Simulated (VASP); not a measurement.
Level of theory: LDA (Ceperley-Alder, Perdew-Zunger), VASP's LDA PAW potentials (set 64) (plane waves; VASP).

Gaps are without spin-orbit coupling.

```
Item                                                   Result
---------------------------------------------  --------------
volume per atom                                19.52 Å^3/atom
band gap (over mesh and band path)                    0.89 eV
smallest direct gap (over mesh and band path)         0.95 eV
```

### Question
Which relaxed crystal gives these values?
A) SnBr2, P-3m1 (164)
B) CdF2, Fm-3m (225)
C) MgS2, C2/m (12)
D) PbI2, P6_3mc (186)

### Answer
C, MgS2, C2/m (12). At this level the relaxed cell fails the Born criteria for elastic stability, so these values belong to a mechanically unstable structure, not to a stable phase.
